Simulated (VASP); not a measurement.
# YAu3 (P1) in VASP: single point with r2SCAN

Aim: the single point of YAu3 with r2SCAN.

All numbers are computed with VASP 6.6.1; they aren't measurements. Logs are shortened: lines on timing, memory, paths and dates and some standing lists are left out, and cuts for length are marked.

## (1) The cell of the first run

The typed cell holds 4 atoms: a = 4.497 Å, b = 4.499 Å, c = 4.466 Å, α = 89.69°, β = 90.79°, γ = 89.97°.

## (2) Single point, r2SCAN

POSCAR reads:

```
YAu3
1.0
    4.4973710400      0.0011797600     -0.0307070400
    0.0011797600      4.4991219700      0.0120169400
   -0.0307070400      0.0120169400      4.4657814500
Y Au
1 3
Direct
    0.9447230000      0.9906260000      0.9905440000
    0.0076110000      0.5083430000      0.4675140000
    0.5244170000      0.0256420000      0.4601130000
    0.4635910000      0.4914230000      0.0022720000
```

INCAR.step1 reads:

```
SYSTEM = YAu3
PREC = Accurate
ENCUT = 550
ISMEAR = -1
SIGMA = 0.1
LREAL = .False.
LASPH = .True.
NELM = 120
NBANDS = 30
GGA = PE
ALGO = Normal
EDIFF = 1E-5
LWAVE = .True.
LCHARG = .False.
GGA_COMPAT = .False.
```

INCAR.step2 reads:

```
SYSTEM = YAu3
PREC = Accurate
ENCUT = 550
EDIFF = 1E-6
ISMEAR = -1
SIGMA = 0.1
LREAL = .False.
LASPH = .True.
NELM = 120
ALGO = Normal
ISIF = 2
LWAVE = .False.
LCHARG = .True.
METAGGA = R2SCAN
LMIXTAU = .True.
LELF = .True.
LVHAR = .True.
NBANDS = 30
ISTART = 1
GGA_COMPAT = .False.
```

KPOINTS reads:

```
Automatic mesh
0
Gamma
  4 4 4
  0 0.5 0.5
```

Potentials or basis: VASP PAW PBE potentials, release 64 (Y_sv, Au).

Started as:

```bash
$ cat potpaw_PBE.64/Y_sv/POTCAR potpaw_PBE.64/Au/POTCAR > POTCAR
$ cp INCAR.step1 INCAR
$ mpirun -np 1 vasp_std > vasp.out
$ cp INCAR.step2 INCAR
$ mpirun -np 1 vasp_std > vasp.out
```

OUTCAR:

```text
SYSTEM = YAu3
   PREC = Accurate
   ENCUT = 550
   EDIFF = 1E-6
   ISMEAR = -1
   LREAL = .False.
   LASPH = .True.
   NELM = 120
   ISIF = 2
   METAGGA = R2SCAN
   ISTART = 1

 ion  position               nearest neighbor table
   1  0.945  0.991  0.991-   3 2.85   3 3.01   2 3.04   4 3.12   4 3.12   2 3.17   2 3.21   4 3.24
                             4 3.24   2 3.30   3 3.33   3 3.55
   2  0.008  0.508  0.468-   4 2.94   1 3.04   3 3.07   4 3.13   1 3.17   3 3.18   3 3.18   4 3.19
                             1 3.21   3 3.29   1 3.30   4 3.44
   3  0.524  0.026  0.460-   1 2.85   4 2.93   1 3.01   2 3.07   4 3.17   2 3.18   2 3.18   4 3.23
                             2 3.29   1 3.33   4 3.42   1 3.55
   4  0.464  0.491  0.002-   3 2.93   2 2.94   1 3.12   1 3.12   2 3.13   3 3.17   2 3.19   3 3.23
                             1 3.24   1 3.24   3 3.42   2 3.44

  LATTYP: Found a triclinic cell.
 ALAT       =     7.7523718383
 B/A-ratio  =     0.5803563434
 C/A-ratio  =     0.5801419382
 COS(alpha) =     0.0005062919
 COS(beta)  =     0.5725422079
 COS(gamma) =     0.5837377249

  Lattice vectors:

 A1 = (  -4.4678437600,  -4.5123186700,  -4.4470913500)
 A2 = (  -0.0011797600,  -4.4991219700,  -0.0120169400)
 A3 = (  -4.4973710400,  -0.0011797600,   0.0307070400)

Analysis of symmetry for initial positions (statically):
=====================================================================
 Subroutine PRICEL returns:
 Original cell was already a primitive cell.

 Routine SETGRP: Setting up the symmetry group for a
 triclinic supercell.

 Subroutine GETGRP returns: Found  1 space group operations
 (whereof  1 operations were pure point group operations)
 out of a pool of  2 trial point group operations.

The static configuration has the point symmetry C_1 .

Analysis of symmetry for dynamics (positions and initial velocities):
=====================================================================
 Subroutine PRICEL returns:
 Original cell was already a primitive cell.

 Routine SETGRP: Setting up the symmetry group for a
 triclinic supercell.

 Subroutine GETGRP returns: Found  1 space group operations
 (whereof  1 operations were pure point group operations)
 out of a pool of  2 trial point group operations.

The dynamic configuration has the point symmetry C_1 .

 Subroutine INISYM returns: Found  1 space group operations
 (whereof  1 operations are pure point group operations),
 and found     1 'primitive' translations

----------------------------------------------------------------------------------------

                                     Primitive cell

  volume of cell :      90.3567

  direct lattice vectors                    reciprocal lattice vectors
     4.497371040  0.001179760 -0.030707040     0.222362580 -0.000062392  0.001529149
     0.001179760  4.499121970  0.012016940    -0.000062392  0.222267205 -0.000598526
    -0.030707040  0.012016940  4.465781450     0.001529149 -0.000598526  0.223937100

  length of vectors
     4.497476024  4.499138173  4.465903188     0.222367847  0.222268020  0.223943121

  position of ions in fractional coordinates (direct lattice)
     0.944723000  0.990626000  0.990544000
     0.007611000  0.508343000  0.467514000
     0.524417000  0.025642000  0.460113000
     0.463591000  0.491423000  0.002272000

  ion indices of the primitive-cell ions
   primitive index   ion index
                 1           1
                 2           2
                 3           3
                 4           4

----------------------------------------------------------------------------------------

 KPOINTS: Automatic mesh

Automatic generation of k-mesh.
 Grid dimensions read from file:
 generate k-points for:    4    4    4

 Generating k-lattice:

  Cartesian coordinates                     Fractional coordinates (reciprocal lattice)
     0.055590645 -0.000015598  0.000382287     0.250000000 -0.000000000  0.000000000
    -0.000015598  0.055566801 -0.000149632    -0.000000000  0.250000000  0.000000000
     0.000382287 -0.000149632  0.055984275     0.000000000  0.000000000  0.250000000

  Length of vectors
     0.055591962  0.055567005  0.055985780

  Shift w.r.t. Gamma in fractional coordinates (k-lattice)
     0.000000000  0.500000000  0.500000000

 Subroutine IBZKPT returns following result:
 ===========================================

 Found     32 irreducible k-points:

 Following reciprocal coordinates:
            Coordinates               Weight
 -0.000000  0.125000  0.125000      2.000000
  0.250000  0.125000  0.125000      2.000000
  0.500000  0.125000  0.125000      2.000000
 -0.250000  0.125000  0.125000      2.000000
 -0.000000  0.375000  0.125000      2.000000
  0.250000  0.375000  0.125000      2.000000
[... 16 lines left out ...]
  0.500000  0.375000  0.375000      2.000000
 -0.250000  0.375000  0.375000      2.000000
 [... further k-points ...]
   k-points           NKPTS =     32   k-points in BZ     NKDIM =     32   number of bands    NBANDS=     30
   number of dos      NEDOS =    301   number of ions     NIONS =      4
   total plane-waves  NPLWV =  46656
   dimension x,y,z NGX =    36 NGY =   36 NGZ =   36
   dimension x,y,z NGXF=    72 NGYF=   72 NGZF=   72
   ions per type =               1   3
   NGX,Y,Z   is equivalent  to a cutoff of  13.31, 13.30, 13.40 a.u.
   NGXF,Y,Z  is equivalent  to a cutoff of  26.61, 26.60, 26.80 a.u.
 SYSTEM =  YAu3
   PREC   = accura    normal or accurate (medium, high low for compatibility)
   ISTART =      1    job   : 0-new  1-cont  2-samecut
   ICHARG =      0    charge: 1-file 2-atom 10-const
   ISPIN  =      1    spin polarized calculation?
   LNONCOLLINEAR =      F non collinear calculations
   LSORBIT =      F    spin-orbit coupling
   LASPH  =      T    aspherical Exc in radial PAW
   ENCUT  =  550.0 eV  40.42 Ry    6.36 a.u.   8.60  8.60  8.54*2*pi/ulx,y,z
   NELM   =    120;   NELMIN=  2; NELMDL=  0     # of ELM steps
   EDIFF  = 0.1E-05   stopping-criterion for ELM
   LREAL  =      F    real-space projection
   EDIFFG = 0.1E-04   stopping-criterion for IOM
   NSW    =      0    number of steps for IOM
   IBRION =     -1    ionic relax: 0-MD 1-quasi-New 2-CG
   NFREE  =      0    steps in history (QN), initial steepest desc. (CG)
   ISIF   =      2    stress and relaxation
   ISYM   =      2    0-nonsym 1-usesym 2-fastsym
   POTIM  = 0.5000    time-step for ionic-motion
   TEBEG  =    0.0;   TEEND  =   0.0 temperature during run
   PSTRESS=    0.0 pullay stress
   NELECT =      44.0000    total number of electrons
   NUPDOWN=      -1.0000    fix difference up-down
   EMIN   =  10.00;   EMAX   =-10.00  energy-range for DOS
   EFERMI =   0.00;   METHOD = LEGACY
   ISMEAR =    -1;   SIGMA  =   0.10  broadening in eV -4-tet -1-fermi 0-gaus
   EFERMI_NEDOS =   21; number of points for ismear=-14 and -15
   IALGO  =     38    algorithm
   IMIX   =      4    mixing-type and parameters
     AMIX     =   0.40;   BMIX     =  1.00
     AMIX_MAG =   1.60;   BMIX_MAG =  1.00
  volume/ion in A,a.u.               =      22.59       152.44
  Fermi-wavevector in a.u.,A,eV,Ry     =   1.287970  2.433909 22.570235  1.658866
  Thomas-Fermi vector in A             =   2.419952
   LORBIT       =      0    0 simple, 1 ext, 2 COOP (PROOUT), +10 PAW based schemes
   METAGGA = R2SCAN    functional components
   LHFCALC =     F    Hartree Fock is set to
   AEXX    =    0.0000 exact exchange contribution
   IVDW    =     0    specifies the selected vdW correction
   LEPSILON=     F    determine dielectric tensor
   LRPA    =     F    only Hartree local field effects (RPA)
 non-spin polarized calculation
  energy-cutoff  :      550.00
  volume of cell :       90.36
 maximum number of plane-waves:      2663
 NGX is ok and might be reduce to    36
   NGX = 17   NGY = 17   NGZ = 17

 number of electron      43.9999999 magnetization

 Free energy of the ion-electron system (eV)
  ---------------------------------------------------
  ext. energy  EPLUGINS =         0.00000000
  ---------------------------------------------------
  free energy    TOTEN  =      -173.97968477 eV

  energy without entropy =     -173.89549794  energy(sigma->0) =     -173.93759136

 E-fermi :   6.1795     XC(G=0): -11.7738

 val. band max:        6.1752802734   @ k =   0.5000  -0.1250   0.1250
 cond. band min:       6.1846372175   @ k =  -0.2500   0.1250   0.1250
 fundamental gap:      0.0093569441
 Fermi energy:         6.1795309295

 k-point     1 :      -0.0000    0.1250    0.1250
  band No.  band energies     occupation
      1     -38.9152      2.00000
      2     -18.2181      2.00000
      3     -18.1985      2.00000
      4     -18.1934      2.00000
      5      -1.5453      2.00000
      6       0.2974      2.00000
[... 22 lines left out ...]
     29      11.0934      0.00000
     30      12.1499      0.00000

 k-point     2 :       0.2500    0.1250    0.1250
  band No.  band energies     occupation
      1     -38.9146      2.00000
      2     -18.2352      2.00000
      3     -18.1998      2.00000
      4     -18.1950      2.00000
      5      -0.9945      2.00000
      6       0.4255      2.00000
[... 22 lines left out ...]
     29      10.8881      0.00000
     30      12.5539      0.00000

 k-point     3 :       0.5000    0.1250    0.1250
  band No.  band energies     occupation
      1     -38.9139      2.00000
      2     -18.2541      2.00000
      3     -18.2004      2.00000
      4     -18.1949      2.00000
      5      -0.0064      2.00000
      6       0.5809      2.00000
[... 22 lines left out ...]
     29      11.6269      0.00000
     30      11.9168      0.00000

 k-point     4 :      -0.2500    0.1250    0.1250
  band No.  band energies     occupation
      1     -38.9146      2.00000
      2     -18.2363      2.00000
      3     -18.1999      2.00000
      4     -18.1934      2.00000
      5      -1.0005      2.00000
      6       0.4589      2.00000
[... 616 lines left out ...]
     29      11.1790      0.00000
     30      11.9389      0.00000

 k-point    23 :       0.5000    0.3750    0.3750
  band No.  band energies     occupation
      1     -38.9128      2.00000
      2     -18.2422      2.00000
      3     -18.2154      2.00000
      4     -18.2105      2.00000
      5       0.0618      2.00000
      6       0.2079      2.00000
[... 22 lines left out ...]
     29      11.4659      0.00000
     30      11.7602      0.00000

 k-point    24 :      -0.2500    0.3750    0.3750
  band No.  band energies     occupation
      1     -38.9131      2.00000
      2     -18.2347      2.00000
      3     -18.2181      2.00000
      4     -18.2111      2.00000
      5       0.0493      2.00000
      6       0.5795      2.00000
[... 22 lines left out ...]
     29      11.2475      0.00000
     30      12.0037      0.00000

 [... further k-points ...]

------------------------ aborting loop because EDIFF is reached ----------------------------------------

  FORCE on cell =-STRESS in cart. coord.  units (eV):
  Direction    XX          YY          ZZ          XY          YZ          ZX
  --------------------------------------------------------------------------------------
  -------------------------------------------------------------------------------------
  Total       -3.5237564     -4.2677641     -3.4692735     -0.1422436     -0.2065037     -0.6488937
  in kB      -62.4821636    -75.6746777    -61.5160880     -2.5222198     -3.6616593    -11.5059838
  external PRESSURE =     -66.5576431 kB  Pullay stress =       0.0000000 kB

 VOLUME and BASIS-vectors are now :
 -----------------------------------------------------------------------------
  energy-cutoff  :      550.00
  volume of cell :       90.36
      direct lattice vectors                 reciprocal lattice vectors
     4.497371040  0.001179760 -0.030707040     0.222362580 -0.000062392  0.001529149
     0.001179760  4.499121970  0.012016940    -0.000062392  0.222267205 -0.000598526
    -0.030707040  0.012016940  4.465781450     0.001529149 -0.000598526  0.223937100

 POSITION                                       TOTAL-FORCE (eV/Angst)
 -----------------------------------------------------------------------------------
      4.21952      4.46997      4.40645         0.646539      0.035819     -0.465067
      0.02047      2.29272      2.09369         0.019677     -0.020751      0.221901
      2.34440      0.12151      2.03897        -0.406418     -0.014226      0.365269
      2.08545      2.21155      0.00182        -0.259798     -0.000843     -0.122103
 -----------------------------------------------------------------------------------
    total drift:                               -0.000875     -0.000579      0.000470

  FREE ENERGIE OF THE ION-ELECTRON SYSTEM (eV)
  ---------------------------------------------------
  free  energy   TOTEN  =      -173.9796847716 eV

  energy  without entropy=     -173.8954979437  energy(sigma->0) =     -173.93759136
```

It took 5.3 min on 1 thread of Intel Xeon 8481C, shared host; peak memory 0.28 GiB.

What came out:

- Free energy: -173.9797 eV
- Pressure: -6.7 GPa
- Largest force: 0.797 eV/Å
- Band gap on the k mesh: zero (bands 22 and 23 overlap by 0.63 eV)

Forces in eV/Å, atoms in the order of the input:
```
Y    0.647  0.036 -0.465
Au   0.020 -0.021  0.222
Au  -0.406 -0.014  0.365
Au  -0.260 -0.001 -0.122
```

Caveat: the cell stands under tension; the PAW data sets were made with another functional, which shifts forces and pressure a little; spin-orbit coupling is left out, which moves the levels of the heavy elements.
